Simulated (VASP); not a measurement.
# IrOs (Pm-3m) in VASP: notebook

IrOs is run at these levels: r2SCAN; tasks: single point, relaxation of cell and atoms.

Program: VASP 6.6.1. These are calculated values, not measurements. Logs are shortened: lines on timing, memory, paths and dates and some standing lists are left out, and cuts for length are marked.

### Step 1. The cell of the first run

It takes space group Pm-3m (No. 221, cubic). Conventional cell: a = 3.067 Å, b = 3.067 Å, c = 3.067 Å, α = 90.00°, β = 90.00°, γ = 90.00°. Within 3.5 Å of Os (site symmetry m-3m) lie 8 Ir at 2.66 Å and 6 Os at 3.07 Å. Within 3.5 Å of Ir (site symmetry m-3m) lie 8 Os at 2.66 Å and 6 Ir at 3.07 Å.

### Step 2. Single point, r2SCAN

Contents of POSCAR:

```
IrOs
1.0
    3.0665325532      0.0000000000      0.0000000000
    0.0000000000      3.0665325532      0.0000000000
    0.0000000000      0.0000000000      3.0665325532
Os Ir
1 1
Direct
    0.5000000000      0.5000000000      0.5000000000
    0.0000000000      0.0000000000      0.0000000000
```

Contents of INCAR.step1:

```
SYSTEM = IrOs
PREC     = Accurate       ! precision mode
ENCUT    = 520            ! plane-wave cutoff, eV
ISMEAR   = 0              ! smearing method
SIGMA    = 0.1            ! smearing width, eV
LREAL    = .FALSE.        ! projectors in reciprocal space
LASPH    = .TRUE.         ! aspherical terms in the spheres
NELM     = 80             ! most SCF steps
NBANDS   = 16             ! bands
GGA      = PE             ! functional
ALGO     = Normal         ! electronic algorithm
EDIFF    = 1E-4           ! SCF threshold, eV
LWAVE    = .TRUE.         ! write WAVECAR
LCHARG   = .FALSE.        ! write CHGCAR
```

Contents of INCAR.step2:

```
SYSTEM = IrOs
PREC     = Accurate       ! precision mode
ENCUT    = 520            ! plane-wave cutoff, eV
EDIFF    = 1E-7           ! SCF threshold, eV
ISMEAR   = 0              ! smearing method
SIGMA    = 0.1            ! smearing width, eV
LREAL    = .FALSE.        ! projectors in reciprocal space
LASPH    = .TRUE.         ! aspherical terms in the spheres
NELM     = 80             ! most SCF steps
ALGO     = Normal         ! electronic algorithm
ISIF     = 2              ! what is computed and relaxed
LWAVE    = .FALSE.        ! write WAVECAR
LCHARG   = .TRUE.         ! write CHGCAR
METAGGA  = R2SCAN         ! meta-GGA
LMIXTAU  = .TRUE.       
LELF     = .TRUE.         ! ELF
LVHAR    = .TRUE.       
NBANDS   = 16             ! bands
ISTART   = 1
```

Contents of KPOINTS:

```
regular mesh
0
G
  6 6 6
  0 0 0
```

Potentials or basis: VASP PAW PBE potentials, release 64 (Os, Ir).

Command:

```bash
$ cat potpaw_PBE.64/Os/POTCAR potpaw_PBE.64/Ir/POTCAR > POTCAR
$ cp INCAR.step1 INCAR
$ mpirun -np 1 vasp_std > vasp.out
$ cp INCAR.step2 INCAR
$ mpirun -np 1 vasp_std > vasp.out
```

OUTCAR:

```text
SYSTEM = IrOs
   PREC = Accurate
   ENCUT = 520
   EDIFF = 1E-7
   ISMEAR = 0
   LREAL = .FALSE.
   LASPH = .TRUE.
   NELM = 80
   ISIF = 2
   METAGGA = R2SCAN
   ISTART = 1

 ion  position               nearest neighbor table
   1  0.500  0.500  0.500-   2 2.66   2 2.66   2 2.66   2 2.66   2 2.66   2 2.66   2 2.66   2 2.66

   2  0.000  0.000  0.000-   1 2.66   1 2.66   1 2.66   1 2.66   1 2.66   1 2.66   1 2.66   1 2.66

  LATTYP: Found a simple cubic cell.
 ALAT       =     3.0665325532

  Lattice vectors:

 A1 = (   3.0665325532,   0.0000000000,   0.0000000000)
 A2 = (   0.0000000000,   3.0665325532,   0.0000000000)
 A3 = (   0.0000000000,   0.0000000000,   3.0665325532)

Analysis of symmetry for initial positions (statically):
=====================================================================
 Subroutine PRICEL returns:
 Original cell was already a primitive cell.

 Routine SETGRP: Setting up the symmetry group for a
 simple cubic supercell.

 Subroutine GETGRP returns: Found 48 space group operations
 (whereof 48 operations were pure point group operations)
 out of a pool of 48 trial point group operations.

The static configuration has the point symmetry O_h .

Analysis of symmetry for dynamics (positions and initial velocities):
=====================================================================
 Subroutine PRICEL returns:
 Original cell was already a primitive cell.

 Routine SETGRP: Setting up the symmetry group for a
 simple cubic supercell.

 Subroutine GETGRP returns: Found 48 space group operations
 (whereof 48 operations were pure point group operations)
 out of a pool of 48 trial point group operations.

The dynamic configuration has the point symmetry O_h .

 Subroutine INISYM returns: Found 48 space group operations
 (whereof 48 operations are pure point group operations),
 and found     1 'primitive' translations

----------------------------------------------------------------------------------------

                                     Primitive cell

  volume of cell :      28.8365

  direct lattice vectors                    reciprocal lattice vectors
     3.066532553  0.000000000  0.000000000     0.326101218  0.000000000  0.000000000
     0.000000000  3.066532553  0.000000000     0.000000000  0.326101218  0.000000000
     0.000000000  0.000000000  3.066532553     0.000000000  0.000000000  0.326101218

  length of vectors
     3.066532553  3.066532553  3.066532553     0.326101218  0.326101218  0.326101218

  position of ions in fractional coordinates (direct lattice)
     0.500000000  0.500000000  0.500000000
     0.000000000  0.000000000  0.000000000

  ion indices of the primitive-cell ions
   primitive index   ion index
                 1           1
                 2           2

----------------------------------------------------------------------------------------

 KPOINTS: regular mesh

Automatic generation of k-mesh.
 Grid dimensions read from file:
 generate k-points for:    6    6    6

 Generating k-lattice:

  Cartesian coordinates                     Fractional coordinates (reciprocal lattice)
     0.054350203  0.000000000  0.000000000     0.166666667  0.000000000  0.000000000
     0.000000000  0.054350203  0.000000000     0.000000000  0.166666667  0.000000000
     0.000000000  0.000000000  0.054350203     0.000000000  0.000000000  0.166666667

  Length of vectors
     0.054350203  0.054350203  0.054350203

  Shift w.r.t. Gamma in fractional coordinates (k-lattice)
     0.000000000  0.000000000  0.000000000

 Subroutine IBZKPT returns following result:
 ===========================================

 Found     20 irreducible k-points:

 Following reciprocal coordinates:
            Coordinates               Weight
  0.000000  0.000000  0.000000      1.000000
  0.166667  0.000000  0.000000      6.000000
  0.333333  0.000000  0.000000      6.000000
  0.500000  0.000000  0.000000      3.000000
  0.166667  0.166667  0.000000     12.000000
  0.333333  0.166667  0.000000     24.000000
[... 12 lines left out ...]
  0.500000  0.500000  0.333333      6.000000
  0.500000  0.500000  0.500000      1.000000
   k-points           NKPTS =     20   k-points in BZ     NKDIM =     20   number of bands    NBANDS=     16
   number of dos      NEDOS =    301   number of ions     NIONS =      2
   total plane-waves  NPLWV =  13824
   dimension x,y,z NGX =    24 NGY =   24 NGZ =   24
   dimension x,y,z NGXF=    48 NGYF=   48 NGZF=   48
   ions per type =               1   1
   NGX,Y,Z   is equivalent  to a cutoff of  13.01, 13.01, 13.01 a.u.
   NGXF,Y,Z  is equivalent  to a cutoff of  26.02, 26.02, 26.02 a.u.
 SYSTEM =  IrOs
   PREC   = accura    normal or accurate (medium, high low for compatibility)
   ISTART =      1    job   : 0-new  1-cont  2-samecut
   ICHARG =      0    charge: 1-file 2-atom 10-const
   ISPIN  =      1    spin polarized calculation?
   LNONCOLLINEAR =      F non collinear calculations
   LSORBIT =      F    spin-orbit coupling
   LASPH  =      T    aspherical Exc in radial PAW
   ENCUT  =  520.0 eV  38.22 Ry    6.18 a.u.   5.70  5.70  5.70*2*pi/ulx,y,z
   NELM   =     80;   NELMIN=  2; NELMDL=  0     # of ELM steps
   EDIFF  = 0.1E-06   stopping-criterion for ELM
   LREAL  =      F    real-space projection
   EDIFFG = 0.1E-05   stopping-criterion for IOM
   NSW    =      0    number of steps for IOM
   IBRION =     -1    ionic relax: 0-MD 1-quasi-New 2-CG
   NFREE  =      0    steps in history (QN), initial steepest desc. (CG)
   ISIF   =      2    stress and relaxation
   ISYM   =      2    0-nonsym 1-usesym 2-fastsym
   POTIM  = 0.5000    time-step for ionic-motion
   TEBEG  =    0.0;   TEEND  =   0.0 temperature during run
   PSTRESS=    0.0 pullay stress
   NELECT =      17.0000    total number of electrons
   NUPDOWN=      -1.0000    fix difference up-down
   EMIN   =  10.00;   EMAX   =-10.00  energy-range for DOS
   EFERMI =   0.00;   METHOD = LEGACY
   ISMEAR =     0;   SIGMA  =   0.10  broadening in eV -4-tet -1-fermi 0-gaus
   EFERMI_NEDOS =   21; number of points for ismear=-14 and -15
   IALGO  =     38    algorithm
   IMIX   =      4    mixing-type and parameters
     AMIX     =   0.40;   BMIX     =  1.00
     AMIX_MAG =   1.60;   BMIX_MAG =  1.00
  volume/ion in A,a.u.               =      14.42        97.30
  Fermi-wavevector in a.u.,A,eV,Ry     =   1.372704  2.594034 25.637678  1.884316
  Thomas-Fermi vector in A             =   2.498287
   LORBIT       =      0    0 simple, 1 ext, 2 COOP (PROOUT), +10 PAW based schemes
   METAGGA = R2SCAN    functional components
   LHFCALC =     F    Hartree Fock is set to
   AEXX    =    0.0000 exact exchange contribution
   IVDW    =     0    specifies the selected vdW correction
   LEPSILON=     F    determine dielectric tensor
   LRPA    =     F    only Hartree local field effects (RPA)
 non-spin polarized calculation
 Gauss-broadening in eV      SIGMA  =   0.10
  energy-cutoff  :      520.00
  volume of cell :       28.84
 maximum number of plane-waves:       804
 NGX is ok and might be reduce to    24
   NGX = 11   NGY = 11   NGZ = 11

 number of electron      17.0000000 magnetization

 Free energy of the ion-electron system (eV)
  ---------------------------------------------------
  ext. energy  EPLUGINS =         0.00000000
  ---------------------------------------------------
  free energy    TOTEN  =      -103.66851596 eV

  energy without entropy =     -103.64489061  energy(sigma->0) =     -103.65670329

 E-fermi :   9.3590     XC(G=0): -15.1867

 val. band max:        9.3571563287   @ k =   0.3333   0.1667   0.1667
 cond. band min:       9.3750583718   @ k =   0.3333   0.3333   0.1667
 fundamental gap:      0.0179020431
 Fermi energy:         9.3589600986

 k-point     1 :       0.0000    0.0000    0.0000
  band No.  band energies     occupation
      1      -1.9033      2.00000
      2       1.8018      2.00000
      3       1.8018      2.00000
      4       5.6797      2.00000
      5       5.6797      2.00000
      6       5.6797      2.00000
[... 8 lines left out ...]
     15      25.4549      0.00000
     16      26.8411      0.00000

 k-point     2 :       0.1667    0.0000    0.0000
  band No.  band energies     occupation
      1      -1.2296      2.00000
      2       2.1504      2.00000
      3       2.2864      2.00000
      4       5.6761      2.00000
      5       5.6761      2.00000
      6       5.9733      2.00000
[... 8 lines left out ...]
     15      27.1330      0.00000
     16      27.2686      0.00000

 k-point     3 :       0.3333    0.0000    0.0000
  band No.  band energies     occupation
      1       0.5654      2.00000
      2       3.1469      2.00000
      3       3.1623      2.00000
      4       5.8428      2.00000
      5       5.8428      2.00000
      6       6.6440      2.00000
[... 8 lines left out ...]
     15      26.1034      0.00000
     16      27.7380      0.00000

 k-point     4 :       0.5000    0.0000    0.0000
  band No.  band energies     occupation
      1       2.5647      2.00000
      2       2.6577      2.00000
      3       4.5340      2.00000
      4       4.9662      2.00000
      5       6.3033      2.00000
      6       6.3033      2.00000
[... 8 lines left out ...]
     15      28.5070      0.00000
     16      28.5070      0.00000
[... 248 lines left out ...]
 k-point    18 :       0.5000    0.3333    0.3333
  band No.  band energies     occupation
      1       3.0731      2.00000
      2       3.1272      2.00000
      3       4.1753      2.00000
      4       4.3039      2.00000
      5       5.1088      2.00000
      6       5.3543      2.00000
[... 8 lines left out ...]
     15      21.7413      0.00000
     16      21.9548      0.00000

 k-point    19 :       0.5000    0.5000    0.3333
  band No.  band energies     occupation
      1       3.4343      2.00000
      2       3.5368      2.00000
      3       3.7861      2.00000
      4       3.7861      2.00000
      5       5.7230      2.00000
      6       5.7230      2.00000
[... 8 lines left out ...]
     15      22.1143      0.00000
     16      22.2746      0.00000

 k-point    20 :       0.5000    0.5000    0.5000
  band No.  band energies     occupation
      1       4.2986      2.00000
      2       4.2986      2.00000
      3       4.2986      2.00000
      4       4.5461      2.00000
      5       4.5461      2.00000
      6       4.5461      2.00000
[... 8 lines left out ...]
     15      20.3210      0.00000
     16      20.9322      0.00000

------------------------ aborting loop because EDIFF is reached ----------------------------------------

  FORCE on cell =-STRESS in cart. coord.  units (eV):
  Direction    XX          YY          ZZ          XY          YZ          ZX
  --------------------------------------------------------------------------------------
  -------------------------------------------------------------------------------------
  Total        1.1973900      1.1973900      1.1973900     -0.0000000      0.0000000     -0.0000000
  in kB       66.5278483     66.5278483     66.5278483     -0.0000000      0.0000000     -0.0000000
  external PRESSURE =      66.5278483 kB  Pullay stress =       0.0000000 kB

 VOLUME and BASIS-vectors are now :
 -----------------------------------------------------------------------------
  energy-cutoff  :      520.00
  volume of cell :       28.84
      direct lattice vectors                 reciprocal lattice vectors
     3.066532553  0.000000000  0.000000000     0.326101218  0.000000000  0.000000000
     0.000000000  3.066532553  0.000000000     0.000000000  0.326101218  0.000000000
     0.000000000  0.000000000  3.066532553     0.000000000  0.000000000  0.326101218

 POSITION                                       TOTAL-FORCE (eV/Angst)
 -----------------------------------------------------------------------------------
      1.53327      1.53327      1.53327         0.000000      0.000000      0.000000
      0.00000      0.00000      0.00000         0.000000      0.000000      0.000000
 -----------------------------------------------------------------------------------
    total drift:                                0.000000      0.000000     -0.000000

  FREE ENERGIE OF THE ION-ELECTRON SYSTEM (eV)
  ---------------------------------------------------
  free  energy   TOTEN  =      -103.6685159648 eV

  energy  without entropy=     -103.6448906116  energy(sigma->0) =     -103.65670329
```

Wall time 15 s (1 thread of Intel Xeon 6975P-C (Granite Rapids), shared host); peak memory 0.15 GiB.

Results:

| Property | Result |
| --- | --- |
| Free energy | -103.6685 eV |
| Pressure | 6.7 GPa |
| Band gap on the k mesh | zero (an odd number of electrons rules out a gap without spin polarisation) |

Caveat: the cell stands under pressure; the PAW data sets were made with another functional, which shifts forces and pressure a little; spin-orbit coupling is left out, which moves the levels of the heavy elements.

(Continued in part 2 of 3.)
